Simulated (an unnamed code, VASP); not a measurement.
# Al5GaP6 in two plane-wave programs

Aim: how closely do two programs agree when they are given the same cell, functional and k mesh? The cell is taken from a series of runs on this material, whose earlier steps may have relaxed, scaled, displaced or heated it; both programs get it as it stands.

Program: the unnamed code. Level of theory: plane waves, with VASP 6.6.1 beside it; PBEsol, spin-orbit coupling. Results are calculated unless marked as measured.

## (1) Starting point

The cell holds 12 atoms: 1 Ga, 6 P and 5 Al. Cell: a = 3.867 Å, b = 3.867 Å, c = 16.377 Å, α = 90.0°, β = 90.0°, γ = 90.0°. It derives from GaP. The structure's axis is c.

## (2) the unnamed code: single point, PBEsol, spin-orbit coupling, pair 1

The unnamed code runs on its PAW fully relativistic soft_1 files.

A single point takes one fixed geometry, so differences don't come from the geometry; what else differs is listed under the comparison.

Contents of input.yaml:

```yaml
crystal:
  lattice:
    - [3.8672889791, 0.0, 0.0]
    - [0.0, 3.8672899661, 0.0]
    - [0.0, 0.0, 16.3767280528]
  atoms:
    - { symbol: Ga, position: [0.0, 0.0, 0.0416550685] }
    - { symbol: P, position: [0.5, 0.0, 0.1246130322] }
    - { symbol: Al, position: [0.5, 0.5, 0.2077686445] }
    - { symbol: P, position: [0.0, 0.5, 0.2911913657] }
    - { symbol: Al, position: [0.0, 0.0, 0.3746771601] }
    - { symbol: P, position: [0.5, 0.0, 0.4581695879] }
    - { symbol: Al, position: [0.5, 0.5, 0.5416552581] }
    - { symbol: P, position: [0.0, 0.5, 0.625140945] }
    - { symbol: Al, position: [0.0, 0.0, 0.7086332974] }
    - { symbol: P, position: [0.5, 0.0, 0.7921190577] }
    - { symbol: Al, position: [0.5, 0.5, 0.875541765] }
    - { symbol: P, position: [0.0, 0.5, 0.9586972305] }
kpoints:
  mp_grid: { grid: [6, 6, 2] }
  band_path:
    path:
      - [0.0, 0.0, 0.0]
      - [0.0, 0.5, 0.0]
      - [0.5, 0.5, 0.0]
      - [0.0, 0.0, 0.5]
      - [0.0, 0.5, 0.5]
      - [0.5, 0.5, 0.5]
    npoints: 1
hamiltonian:
  xc: pbesol
  pseudopotentials: { kind: paw_fr, paw: { folder: soft_1 }, xc_functional: pbe }
scf:
  occupations: { method: fixed }
  n_extra_bands: 16
magnetization:
  noncollinear: true
  spin_orbit: true
output:
  eigenvalues: true
  forces: true
  stress: true
  write_density: true
  write_potential: true
  elf: true
  volumetric_format: npy
```

Launch:

```console
$ dft run input.yaml --threads 3 --pin off --max-ram 92160MiB --backend cuda --events-out ev --progress --plain --runs-dir out --devices 1 --max-vram 13GiB
```

Numbers of over 12 decimals in the logs are rounded to 6 here.

The program printed:

```text
Warning: the atoms were moved onto the symmetric positions of the space group found under crystal.symmetry.tolerance 1.0e-5 (fractional; no operation is sought that the atoms, as they stand in a round, miss by more than twice it, and no atom is moved by as much as it), and the run uses the moved positions. Before a round's move an operation carried an atom to 4.34e-6 Å from where it should land, the largest such dist [...]
scf.n_extra_bands = 16 over 58 filled bands (N_el = 58.0): the run solves 74 bands
GPUs: using 1 of 1 available (devices: 1).
Engine: dft, x86_64-unknown-linux-gnu
Pseudopotentials: kind: paw_fr
Pseudopotential: Ga, paw, valence charge 13, recommended cutoff 420 eV (normal), soft_1/Ga.paw
Pseudopotential: P, paw, valence charge 5, recommended cutoff 420 eV (normal), soft_1/P.paw
Pseudopotential: Al, paw, valence charge 3, recommended cutoff 420 eV (normal), soft_1/Al.paw
Functional definition: PBEsol
  exchange = pbesol_x
  correlation = pbesol_c
non-collinear run that drives no moment, with spin-orbit: no starting moment large enough to seed its density (crystal.atoms[].spin), no starting occupations that ask for one, no magnetisation constraint and no magnetic field, so the semilocal B_xc is pinned to zero
device memory: the entry about to start is reckoned to put 6.7 GiB on a device that reports 67.0 GiB free (of which the cap on the GPU budget leaves the run 13.0 GiB)
GPU FFT provider: cuFFT
GPU libraries: cuBLAS 13.8.2, cuFFT 12.4.0, cuSOLVER 12.3.4
Crystal: 12 atoms, lattice volume = 244.929 Å³
Basis set: ecut = 420 eV, 4831 PW (Γ), exchange–correlation on 54×54×240 points (8 copies of the dense FFT grid, shifted against one another)
Bands: 74, of which v1, the nominal top of the filled ones, is band 58 counted from 1 (57 counted from 0)
Symmetry: 8 space group operations + 8 with time reversal
Magnetic group: BNS 115.284 (UNI 944), of the structure as read, at distance tolerance 6.3e-5 Å
k-points: 20 of 72
Projection manifold: j_resolved (fully-relativistic pseudo-atomic orbitals)
[...]
PAW one-centre angular grid: Ga, 590 points (default); XC on 64 Gauss nodes
PAW one-centre angular grid: P, 110 points (default); XC on 64 Gauss nodes
PAW one-centre angular grid: Al, 110 points (default); XC on 64 Gauss nodes
Initial density: superposition of atomic densities (chi_scale 0.1, normalization cell, long waves kept (reshape's long-wave potential 0.14 eV rms))
Initial wavefunctions: pseudopotential atomic-orbital guess
GPU buffer pool allocated for 87480 grid points (all kernels)
GPU transforms: local potential and band sums: pruned to the plane-wave sphere, on 25×25×120
Functional: x = pbesol(κ = 0.804, μ = 0.123457), c = pbesol(β = 0.046)
SCF iter   1: F=—  HF=-10814.530948 eV  |F-HF|=—  |Δ(HF+E_count)|=         —  Δρ=4.46e-2  dr2=5.49e0  dr2_m=0.00e0 (ungated)  ethr=3.10e-3  |M|=0.00e0 ∫|m|=0.00e0 μB  |m|>n=0.0e0 m-floor=0.0e0 τ_xc=0.0e0  β_m=0.30  ⟨swp⟩=6.3  Hψ=7553  notcnv=0  defer=202
preconditioner: auto → Resta (q_TF=auto, 2.146 Å⁻¹)  ε∞=4.3  [insulator: Δε(μ)=2.009 eV  Ē_g=9.951 eV  n_scr=38 (ndim 8)  ℏωp=18.1 eV  f_vac=0.000  ε∞_Penn≈4.3]
spin=Noncollinear: Resta preconditioning applied to the charge; magnetization (m_x, m_y, m_z) channels mix plain (no charge-response kernel on spin).
SCF iter   2: F=—  HF=-10813.614027 eV  |F-HF|=—  |Δ(HF+E_count)|=   9.17e-1  Δρ=3.21e-2  dr2=2.68e0  dr2_m=0.00e0 (ungated)  ethr=3.10e-3  |M|=0.00e0 ∫|m|=0.00e0 μB  |m|>n=0.0e0 m-floor=0.0e0 τ_xc=0.0e0  β_m=0.64  ⟨swp⟩=2.8  Hψ=2500  notcnv=0  defer=204
SCF iter   3: F=—  HF=-10812.804304 eV  |F-HF|=—  |Δ(HF+E_count)|=   8.10e-1  Δρ=3.80e-3  dr2=3.48e-2  dr2_m=0.00e0 (ungated)  ethr=3.10e-3  |M|=0.00e0 ∫|m|=0.00e0 μB  |m|>n=0.0e0 m-floor=0.0e0 τ_xc=0.0e0  β_m=0.76  ⟨swp⟩=2.4  Hψ=2374  notcnv=0  defer=212
SCF iter   4: F=—  HF=-10812.809454 eV  |F-HF|=—  |Δ(HF+E_count)|=   5.15e-3  Δρ=8.96e-4  dr2=2.30e-3  dr2_m=0.00e0 (ungated)  ethr=6.00e-5  |M|=0.00e0 ∫|m|=0.00e0 μB  |m|>n=0.0e0 m-floor=0.0e0 τ_xc=0.0e0  β_m=0.81  ⟨swp⟩=3.2  Hψ=2902  notcnv=0  defer=239
SCF iter   5: F=—  HF=-10812.810775 eV  |F-HF|=—  |Δ(HF+E_count)|=   1.32e-3  Δρ=7.36e-4  dr2=9.22e-4  dr2_m=0.00e0 (ungated)  ethr=3.96e-6  |M|=0.00e0 ∫|m|=0.00e0 μB  |m|>n=0.0e0 m-floor=0.0e0 τ_xc=0.0e0  β_m=0.71  ⟨swp⟩=2.8  Hψ=2562  notcnv=0  defer=240
SCF iter   6: F=—  HF=-10812.810466 eV  |F-HF|=—  |Δ(HF+E_count)|=   3.09e-4  Δρ=1.24e-4  dr2=3.79e-5  dr2_m=0.00e0 (ungated)  ethr=1.59e-6  |M|=0.00e0 ∫|m|=0.00e0 μB  |m|>n=0.0e0 m-floor=0.0e0 τ_xc=0.0e0  β_m=0.82  ⟨swp⟩=2.1  Hψ=2525  notcnv=0  defer=240
SCF iter   7: F=—  HF=-10812.810493 eV  |F-HF|=—  |Δ(HF+E_count)|=   2.71e-5  Δρ=2.95e-5  dr2=2.36e-6  dr2_m=0.00e0 (ungated)  ethr=6.54e-8  |M|=0.00e0 ∫|m|=0.00e0 μB  |m|>n=0.0e0 m-floor=0.0e0 τ_xc=0.0e0  β_m=0.91  ⟨swp⟩=2.1  Hψ=2215  notcnv=0  defer=236
SCF iter   8: F=—  HF=-10812.810495 eV  |F-HF|=—  |Δ(HF+E_count)|=   1.68e-6  Δρ=6.48e-6  dr2=5.03e-7  dr2_m=0.00e0 (ungated)  ethr=4.07e-9  |M|=0.00e0 ∫|m|=0.00e0 μB  |m|>n=0.0e0 m-floor=0.0e0 τ_xc=0.0e0  β_m=0.91  ⟨swp⟩=2.4  Hψ=2458  notcnv=0  defer=236
SCF iter   9: F=-10812.810495 eV  HF=-10812.810495 eV  |F-HF|=4.49e-8  |Δ(HF+E_count)|=   2.84e-8  Δρ=2.06e-6  dr2=5.95e-8  dr2_m=0.00e0 (ungated)  ethr=1.72e-10  |M|=0.00e0 ∫|m|=0.00e0 μB  |m|>n=0.0e0 m-floor=0.0e0 τ_xc=0.0e0  ⟨swp⟩=24.8  Hψ=16899  notcnv=0
SCF 1 converged in 9 iterations: F = -10812.810495 eV  dr2 = 5.95e-8
  greatest PAW one-centre occupation: 0.994 electrons in one spin orbital (limit 2), on the Ga atom at site 0 (counted from 0), in its partial waves of l = 2
device memory: the entry about to start is reckoned to put 4.2 GiB on a device that reports 59.5 GiB free (of which the cap on the GPU budget leaves the run 13.0 GiB)
NSCF: frozen V_eff on 6 k-points
SCF converged after 9 iterations
Magnetization: |M| = 0.0000 μB,  M = (+0.0000, +0.0000, +0.0000) μB
Absolute magnetization: 0.0000 μB (∫|m|)
  site 0: m = (+0.0000, +0.0000, +0.0000) μB, |m| = 0.0000 μB  (R = 0.97 Å)
  site 1: m = (+0.0000, +0.0000, +0.0000) μB, |m| = 0.0000 μB  (R = 0.97 Å)
  site 2: m = (+0.0000, +0.0000, +0.0000) μB, |m| = 0.0000 μB  (R = 0.98 Å)
  site 3: m = (+0.0000, +0.0000, +0.0000) μB, |m| = 0.0000 μB  (R = 0.98 Å)
  site 4: m = (+0.0000, +0.0000, +0.0000) μB, |m| = 0.0000 μB  (R = 0.98 Å)
  site 5: m = (+0.0000, +0.0000, +0.0000) μB, |m| = 0.0000 μB  (R = 0.98 Å)
  site 6: m = (+0.0000, +0.0000, +0.0000) μB, |m| = 0.0000 μB  (R = 0.98 Å)
  site 7: m = (+0.0000, +0.0000, +0.0000) μB, |m| = 0.0000 μB  (R = 0.98 Å)
  site 8: m = (+0.0000, +0.0000, +0.0000) μB, |m| = 0.0000 μB  (R = 0.98 Å)
  site 9: m = (+0.0000, +0.0000, +0.0000) μB, |m| = 0.0000 μB  (R = 0.98 Å)
  site 10: m = (+0.0000, +0.0000, +0.0000) μB, |m| = 0.0000 μB  (R = 0.98 Å)
  site 11: m = (+0.0000, +0.0000, +0.0000) μB, |m| = 0.0000 μB  (R = 0.97 Å)
Free energy (F): -10812.810495 eV
Harris-Foulkes:  -10812.810495 eV  (|F-HF|=4.49e-8)
Internal energy: -10812.810495 eV  (E = F + TS)
E sigma→0 (E₀):  -10812.810495 eV
Fermi energy:    5.302877 eV
--- Per-component energies (eV) ---
  E_band       = -54.548115
  E_kinetic    = 639.426082
  E_local      = -3484.486214  (includes V_loc(G=0)·N_el)
  E_nonlocal   = 155.171737
  E_hartree    = 1838.697412
  E_xc         = -683.372524
  E_vxc        = -569.830879  (∫ρ·V_xc dr)
  E_paw        = -7496.642659  (= ΣΔE_a)
  E_vpaw       = -472.230182  (= ΣTr[D̂ρ^β])
  E_aug_tail   = -0.000225  (compensation charges beyond the density's cutoff)
  E_ewald      = -1782.842579
  E_core_change = 1.238475  (= ΣΔE_core)
  E_smearing   = -0.000000  (= −TS)
  E_closure    = 0.000000  (closes the sum)
  Σ components = -10812.810495   (vs F -10812.810495, Δ=0.00e0)
--- Forces (eV/Å), atoms counted from 1 ---
  atom   1  Ga    -0.00000000     0.00000000     0.00000000
  atom   2  P      0.00000000     0.00000000    -0.00107951
  atom   3  Al     0.00000000     0.00000000    -0.00163189
  atom   4  P      0.00000000     0.00000000     0.00023448
  atom   5  Al     0.00000000     0.00000000     0.00020577
  atom   6  P      0.00000000     0.00000000     0.00011863
  atom   7  Al     0.00000000     0.00000000     0.00000000
  atom   8  P      0.00000000     0.00000000    -0.00011863
  atom   9  Al    -0.00000000     0.00000000    -0.00020577
  atom  10  P     -0.00000000     0.00000000    -0.00023448
  atom  11  Al    -0.00000000     0.00000000     0.00163189
  atom  12  P      0.00000000     0.00000000     0.00107951
  max |Σ_I F_I| component: 1.68e-26 eV/Å
--- Stress (GPa, compression-positive) ---
       -0.001900       0.000000       0.000000
        0.000000      -0.001900       0.000000
        0.000000       0.000000      -0.010155
  P = ⅓ Tr σ = -0.0047 GPa (-0.047 kbar)
--- Band table (eV; the first three rows and the last of 20) ---
  k-point 0: bands = [... 54 lower, 5.2979, 5.2979, 5.3029, 5.3029, 6.7192, 6.7192, 7.1650, 7.1650, ... 12 higher]
  k-point 1: bands = [... 54 lower, 5.0841, 5.0841, 5.1223, 5.1223, 6.7879, 6.7879, 6.9719, 6.9719, ... 12 higher]
  k-point 2: bands = [... 54 lower, 4.7983, 4.8016, 5.2189, 5.2196, 7.2172, 7.2191, 7.7672, 7.7678, ... 12 higher]
  k-point 19: bands = [... 54 lower, 2.8626, 2.8626, 2.8664, 2.8664, 7.1613, 7.1613, 7.1653, 7.1653, ... 12 higher]
```

Run time: 12 s. Hardware: 1 × NVIDIA H100 80GB HBM3 (shared by up to 6 runs) with 3 threads of AMD EPYC 7R13 (Zen 3), shared host; peak memory 1.3 GiB.

[end of part 1 of 3]

[Lines on the potential files, build, host, timing and source positions are cut from VASP's logs without a mark.]

[Logs are printed without paths, hosts, clocks, repeated set-up lines and the standing remarks that a program may print on its own settings, such as how far it seeks lower states.]

[Hosts, paths, dates, database ids (printed as entryN), source tags and the programs' standing remarks are cut or masked in the printed files.]

[VASP runs that did not converge can be left out without a line of their own.]
